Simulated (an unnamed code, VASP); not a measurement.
# ZrSe2 (1T-ZrSe2 monolayer): VASP beside the unnamed code

One calculation is typed for both programs; each brings its own data sets. How far apart do they land? Of the first pair: The structure shown is the start of the unnamed-code relaxation below; VASP solves that cell, so the two are compared at the walk's first step.

Calculated with the unnamed code; plane waves, with VASP 6.6.1 beside it; PBE with D3(BJ).

## 1. The starting structure

The cell holds 3 atoms: 2 Se and 1 Zr. Cell: a = 3.800 Å, b = 3.800 Å, c = 37.963 Å, α = 90.0°, β = 90.0°, γ = 120.0°. Vacuum lies along c.

## 2. The unnamed code: relaxation, PBE with D3(BJ)

The unnamed code runs on its default PAW (the set named soft_2) files.

The two programs are compared at the cell with which this relaxation starts, whose forces are those of its first step.

input.yaml reads:

```yaml
crystal:
  lattice:
    - [3.8, 0.0, 0.0]
    - [-1.9, 3.2908965344, 0.0]
    - [0.0, 0.0, 37.9633461679]
  atoms:
    - { symbol: Se, position: [0.6666666667, 0.3333333333, 0.4543856573] }
    - { symbol: Zr, position: [0.0, 0.0, 0.5] }
    - { symbol: Se, position: [0.3333333333, 0.6666666667, 0.5456143427] }
  periodic: [true, true, false]
kpoints:
  mp_grid: { grid: [12, 12, 1] }
hamiltonian:
  xc: pbe
  dispersion: d3bj
scf:
  occupations: { method: fermi_dirac, width: 0.05 }
  convergence: { dr2_threshold: 1.0e-09 }
relax:
  f_tol: 0.004
  max_steps: 90
  cell: {}
output:
  write_potential: true
  write_density: true
  volumetric_format: npy
```

Command:

```console
dft run input.yaml --threads 4 --pin off --max-ram 12288MiB --backend cpu --events-out ev --progress --plain --runs-dir out
```

Numbers of over 12 decimals in the logs are rounded to 6 here.

What it wrote:

```text
Warning: relax.cell: scf.convergence.dr2_threshold = 1e-9 eV is looser than the 1.65506566831e-10 eV advised for a relaxation that steers and ends on the stress (1e-10 eV for each atom of the cell: 3, times the square of relax.cell.stress_2d_tol = 0.05 N/m over 13.5 Å (the atoms' height at the walk's start and 5 Å past either face), 3.714e-2 GPa, over a crystal's default 0.05). What an SCF threshold leaves in a stress goes as its square root, and in the free energy as the threshold itself, and one threshold admits the most on a small cell: [figures from the program's tests cut] Set scf.convergence.dr2_threshold to 1.65506566831e-10 eV or tighter. [rest of the remark cut]
Engine: dft, aarch64-unknown-linux-gnu
Pseudopotentials: kind: paw
Pseudopotential: Se, paw, valence charge 16, recommended cutoff 420 eV (normal), Se.paw
Pseudopotential: Zr, paw, valence charge 12, recommended cutoff 420 eV (normal), Zr.paw
Functional definition: PBE
  parameter kappa = 0.804
  parameter beta = 0.066725
  exchange = pbe_x(kappa = kappa, mu = beta*pi^2/3)
  correlation = pbe_c(beta = beta)
Crystal: 3 atoms, lattice volume = 474.747 Å³
Basis set: ecut = 420 eV, 9307 PW (Γ), exchange–correlation on 54×54×512 points (8 copies of the dense FFT grid, shifted against one another)
Bands: 27, of which v1, the nominal top of the filled ones, is band 22 counted from 1 (21 counted from 0)
Symmetry: 12 space group operations
Space group: P-3m1 (ITA 164), of the structure as read, at distance tolerance 7.8e-5 Å
k-points: 19 of 144
Non-local potential: Se, projectors of the file, l = 0: 2, l = 1: 2, l = 2: 3, l = 3: 1
Non-local potential: Zr, projectors of the file, l = 0: 3, l = 1: 2, l = 2: 2, l = 3: 2
PAW form: soft (Blöchl's): semilocal exchange-correlation on the pseudo side does not see the compensation charge
PAW one-centre angular grid: Se, 590 points (default); XC on 64 Gauss nodes
PAW one-centre angular grid: Zr, 590 points (default); XC on 64 Gauss nodes
Initial density: superposition of atomic densities (neutral atoms: chi_scale 0, normalization atom), corrected by the library's trained network
Initial wavefunctions: pseudopotential atomic-orbital guess
Functional: x = pbe(κ = 0.804, μ = 0.219515), c = pbe(β = 0.066725)
SCF iter   1: F=—  HF=-15126.633117 eV  |F-HF|=—  |Δ(HF+E_count)|=         —  Δρ=5.63e-4  dr2=2.95e-3  ethr=1.77e-3  ⟨swp⟩=10.7  Hψ=2942  notcnv=0
preconditioner: auto → LDOS  [insulator: Δε(μ)=0.147 eV  Ē_g=7.345 eV  σ=0.050 eV  W_gap=0.60  n_scr=22 (ndim 8)  ℏωp=6.8 eV  f_vac=0.810  D(μ)=0.27/eV (n_scr^D=2)  ε∞_Penn≈1.9  β→1.0]
SCF iter   2: F=—  HF=-15126.633192 eV  |F-HF|=—  |Δ(HF+E_count)|=   7.49e-5  Δρ=7.34e-4  dr2=1.68e-2  ethr=6.70e-6  ⟨swp⟩=3.9  Hψ=1535  notcnv=0  defer=3
SCF iter   3: F=—  HF=-15126.630828 eV  |F-HF|=—  |Δ(HF+E_count)|=   2.36e-3  Δρ=3.73e-4  dr2=2.28e-3  ethr=6.70e-6  ⟨swp⟩=3.3  Hψ=1099  notcnv=0  defer=3
SCF iter   4: F=—  HF=-15126.630509 eV  |F-HF|=—  |Δ(HF+E_count)|=   3.19e-4  Δρ=4.73e-5  dr2=3.66e-5  ethr=5.18e-6  ⟨swp⟩=2.1  Hψ=633  notcnv=0  defer=3
SCF iter   5: F=—  HF=-15126.630508 eV  |F-HF|=—  |Δ(HF+E_count)|=   4.37e-7  Δρ=2.17e-5  dr2=5.25e-6  ethr=8.31e-8  ⟨swp⟩=4.0  Hψ=1214  notcnv=0  defer=3
SCF iter   6: F=—  HF=-15126.630516 eV  |F-HF|=—  |Δ(HF+E_count)|=   7.62e-6  Δρ=2.52e-6  dr2=2.21e-8  ethr=1.19e-8  ⟨swp⟩=2.3  Hψ=671  notcnv=0  defer=3
SCF iter   7: F=—  HF=-15126.630597 eV  |F-HF|=—  |Δ(HF+E_count)|=   8.13e-5  Δρ=7.26e-7  dr2=3.21e-9  ethr=5.02e-11  ⟨swp⟩=3.9  Hψ=1202  notcnv=0  defer=3
SCF iter   8: F=-15126.630597 eV  HF=-15126.630597 eV  |F-HF|=3.65e-9  |Δ(HF+E_count)|=   9.16e-9  Δρ=3.00e-7  dr2=5.35e-10  ethr=2.27e-12  ⟨swp⟩=11.3  Hψ=3518  notcnv=0
SCF 1 converged in 8 iterations: F = -15126.630597 eV  dr2 = 5.35e-10
  greatest PAW one-centre occupation: 1.000 electrons in one spin orbital (limit 2), on the Se atom at site 2 (counted from 0), in its partial waves of l = 2
relax step   1: F+E_penalty+E_count = -15126.63059727 eV  Δ(F+E_penalty+E_count) = +0.000e0 eV  max|allowed force component| = 1.419e0 eV/Å  Δτ_max = 0.0000 Å  P = -3.691 N/m  Ω = 474.747 Å³  fix = [c, alpha, beta]  reactions: c -0.000 N/m  (8 SCF iters, accepted)
[...]
relax step   4: F+E_penalty+E_count = -15126.87196786 eV  Δ(F+E_penalty+E_count) = -1.043e-3 eV  max|allowed force component| = 7.769e-3 eV/Å  Δτ_max = 0.0016 Å  P = -0.115 N/m  Ω = 464.486 Å³  energy of the carried Pulay correction = +1.414e-4 eV  fix = [c, alpha, beta]  reactions: c -0.000 N/m  (7 SCF iters, accepted)
[...]
relax step   5: F+E_penalty+E_count = -15126.87207862 eV  Δ(F+E_penalty+E_count) = -1.108e-4 eV  max|allowed force component| = 5.574e-4 eV/Å  Δτ_max = 0.0010 Å  P = -0.010 N/m  Ω = 463.478 Å³  energy of the carried Pulay correction = +1.555e-4 eV  fix = [c, alpha, beta]  reactions: c -0.000 N/m  (6 SCF iters, accepted)
[...]
relax step   6: F+E_penalty+E_count = -15126.87190312 eV  Δ(F+E_penalty+E_count) = +1.755e-4 eV  max|allowed force component| = 6.628e-4 eV/Å  Δτ_max = 0.0000 Å  P = -0.009 N/m  Ω = 463.478 Å³  fix = [c, alpha, beta]  reactions: c -0.000 N/m  stress off target by 9.12e-3 N/m on what of the cell is left free  SCF on the basis re-selected at this cell (its energy is not comparable with the rows above)  (5 SCF iters)
basis re-selected at this cell: Δ(F+E_penalty+E_count) = +1.755e-4 eV, ΔP = +0.001 N/m vs the last step (what re-selecting the basis moved, of the pressure what is left beyond the Pulay correction that the steps carried, after the strain that the cell walked since its last selection, with what the two solves' SCF thresholds leave and, on support functions, any second-order correction that the steps lacked; it is no m [...]
SCF converged after 5 iterations
Free energy (F): -15126.871903 eV
Harris-Foulkes:  -15126.871903 eV  (|F-HF|=1.42e-10)
Internal energy: -15126.871394 eV  (E = F + TS)
E sigma→0 (E₀):  -15126.871648 eV
Entropy (-TS):   -0.000510 eV (-0.170 meV/atom)
Fermi energy:    -5.354925 eV
--- Per-component energies (eV) ---
  E_band       = -1522.261008
  E_kinetic    = 570.183853
  E_local      = -117943.451683  (includes V_loc(G=0)·N_el)
  E_nonlocal   = -1114.135325
  E_hartree    = 58496.944335
  E_xc         = -371.086391
  E_vxc        = -388.470244  (∫ρ·V_xc dr)
  E_paw        = -6775.246075  (= ΣΔE_a)
  E_vpaw       = 359.725585  (= ΣTr[D̂ρ^β])
  E_aug_tail   = -0.001162  (compensation charges beyond the density's cutoff)
  E_ewald      = 52010.739527
  E_disp       = -0.818473  (pairwise vdW)
  E_smearing   = -0.000510  (= −TS)
  E_closure    = -0.000000  (closes the sum)
  Σ components = -15126.871903   (vs F -15126.871903, Δ=0.00e0)
--- Forces (eV/Å), atoms counted from 1 ---
  atom   1  Se    -0.00000000     0.00000000    -0.00066281
  atom   2  Zr    -0.00000000     0.00000000     0.00000000
  atom   3  Se     0.00000000    -0.00000000     0.00066281
  max |Σ_I F_I| component: 1.08e-19 eV/Å
--- 2D stress c σ (N/m, compression-positive) ---
       -0.009124       0.000000      -0.000000
        0.000000      -0.009124      -0.000000
       -0.000000      -0.000000      -0.000000
  P = ½ c Tr σ = -0.0091 N/m
--- Band table (eV; the first three rows and the last of 19) ---
  k-point 0: bands = [... 18 lower, -8.0266, -6.7693, -5.5205, -5.5205, -4.4181, -4.4181, -3.8999, -1.0433, ... 1 higher]
  k-point 1: bands = [... 18 lower, -7.9926, -6.5658, -6.1205, -5.7853, -4.3501, -4.1301, -3.7305, -1.4917, ... 1 higher]
  k-point 2: bands = [... 18 lower, -7.9154, -7.1643, -6.3271, -6.2004, -4.4859, -3.6606, -3.3948, -1.9331, ... 1 higher]
  k-point 18: bands = [... 18 lower, -9.0219, -7.7235, -7.7235, -7.5811, -3.6161, -3.1120, -3.1120, -1.0952, ... 1 higher]
  the weakly bound empty levels are not read free of the cell's end (no_gap_told)
--- Relaxed structure (5 steps of the walk, 5 accepted, 1 SCFs on fresh bases) ---
  F+E_penalty+E_count = -15126.87190312 eV   max|allowed force component| = 6.628e-4 eV/Å   (the final SCF, on the basis selected at the relaxed cell)
  cell:  # Å, volume = 463.4785 Å³
    - [3.754631, 0.0, 0]
    - [-1.877315, 3.251605, 0]
    - [0, 0, 37.9633461679]
  atoms:
    - { symbol: Se, position: [0.666667, 0.333333, 0.458016] }
    - { symbol: Zr, position: [0, 0, 0.500000] }
    - { symbol: Se, position: [0.333333, 0.666667, 0.541984] }
```

Run time: 19 s. Hardware: 4 threads of Arm Neoverse V2, shared host; peak memory 0.88 GiB.

## 3. VASP: single point, PBE with D3(BJ), start cell, pair 1

The same cell, functional, mesh and smearing now go to VASP, with its own data sets.

Lines of VASP's logs that name or quote its potential files are left out.

INCAR reads:

```
SYSTEM = ZrSe2
PREC = Accurate
ENCUT = 400
EDIFF = 1E-06
NELM = 120
ISMEAR = -1
SIGMA = 0.05
LREAL = .FALSE.
ALGO = Normal
GGA = PE
IVDW = 12
NBANDS = 18
LASPH = .TRUE.
LORBIT = 11
LWAVE = .FALSE.
LCHARG = .FALSE.
ISIF = 2
LDIPOL = .TRUE.
IDIPOL = 3
DIPOL = 0.5 0.5 0.5
LVHAR = .TRUE.
GGA_COMPAT = .FALSE.
EFERMI = MIDGAP
NELMDL = -8
```

POSCAR reads:

```
ZrSe2
1.0
    3.8000000000      0.0000000000      0.0000000000
   -1.9000000000      3.2908970000      0.0000000000
    0.0000000000      0.0000000000     37.9633460000
Se Zr
2 1
Direct
    0.6666667173      0.3333334346      0.4543856593
    0.3333332827      0.6666665654      0.5456143407
    0.0000000000      0.0000000000      0.5000000000
```

KPOINTS reads:

```
Automatic mesh
0
Gamma
12 12 1
0 0 0
```

PAW data sets: Se and Zr_sv (PBE family, release 64).

Command:

```console
mpirun -np 1 vasp_std
```

What it wrote:

```text
[banner, memory and clock lines left out]
running    1 mpi-ranks, on    1 nodes
 distrk:  each k-point on    1 cores,    1 groups
 distr:  one band on    1 cores,    1 groups

 POSCAR found type information on POSCAR SeZr
 POSCAR found :  2 types and       3 ions
 LDA part: xc-table for (Slater+PW92), standard interpolation
 POSCAR, INCAR and KPOINTS ok, starting setup
 FFT: planning ... GRIDC
 FFT: planning ... GRID_SOFT
 FFT: planning ... GRID
 WAVECAR not read
 entering main loop
       N       E                     dE             d eps       ncg     rms          rms(c)
DAV:   1     0.159789266416E+03    0.15979E+03   -0.83541E+03   924   0.749E+02
DAV:   2     0.551206102727E+00   -0.15924E+03   -0.15439E+03   956   0.187E+02
DAV:   3    -0.203483299665E+02   -0.20900E+02   -0.20860E+02  1200   0.654E+01
DAV:   4    -0.212834888475E+02   -0.93516E+00   -0.93367E+00  1054   0.104E+01
DAV:   5    -0.213031091329E+02   -0.19620E-01   -0.19609E-01  1062   0.159E+00
DAV:   6    -0.213034611347E+02   -0.35200E-03   -0.35183E-03  1022   0.198E-01
DAV:   7    -0.213034666340E+02   -0.54993E-05   -0.54985E-05  1096   0.241E-02
DAV:   8    -0.213034668179E+02   -0.18388E-06   -0.18373E-06   886   0.339E-03    0.108E+01
DAV:   9    -0.194977610859E+02    0.18057E+01   -0.77530E+00   808   0.136E+01    0.441E+00
DAV:  10    -0.194111534224E+02    0.86608E-01   -0.79928E-01   784   0.434E+00    0.209E+00
DAV:  11    -0.193959311748E+02    0.15222E-01   -0.19221E-01   900   0.244E+00    0.593E-01
DAV:  12    -0.193932368530E+02    0.26943E-02   -0.25072E-02   936   0.971E-01    0.251E-01
DAV:  13    -0.193923713470E+02    0.86551E-03   -0.36875E-03   966   0.376E-01    0.967E-02
DAV:  14    -0.193920973731E+02    0.27397E-03   -0.89383E-04   888   0.139E-01    0.347E-02
[...]
DAV:  18    -0.193922032040E+02   -0.47013E-04   -0.48874E-06   920   0.962E-03    0.710E-03
DAV:  19    -0.193922950630E+02   -0.91859E-04   -0.58723E-06   898   0.974E-03    0.371E-03
DAV:  20    -0.193923223255E+02   -0.27262E-04   -0.74367E-07   784   0.331E-03    0.280E-03
DAV:  21    -0.193923571837E+02   -0.34858E-04   -0.16888E-06   772   0.349E-03    0.104E-03
DAV:  22    -0.193923697181E+02   -0.12534E-04   -0.27540E-07   670   0.145E-03    0.657E-04
DAV:  23    -0.193923778147E+02   -0.80966E-05   -0.27549E-07   676   0.146E-03    0.392E-04
DAV:  24    -0.193923814580E+02   -0.36434E-05   -0.10335E-07   652   0.939E-04    0.170E-04
DAV:  25    -0.193923821179E+02   -0.65992E-06   -0.72643E-09   568   0.301E-04
   1 F= -.20167149E+02 E0= -.20165867E+02  d E =-.256574E-02
```

(Continued in part 2 of 2.)

[Lines on the potential files, build, host, timing and source positions are cut from VASP's logs without a mark.]

[Logs are printed without paths, hosts, clocks, repeated set-up lines and the standing remarks that a program may print on its own settings, such as how far it seeks lower states.]

[Hosts, paths, dates, database ids (printed as entryN), source tags and the programs' standing remarks are cut or masked in the printed files.]

[VASP runs that did not converge can be left out without a line of their own.]
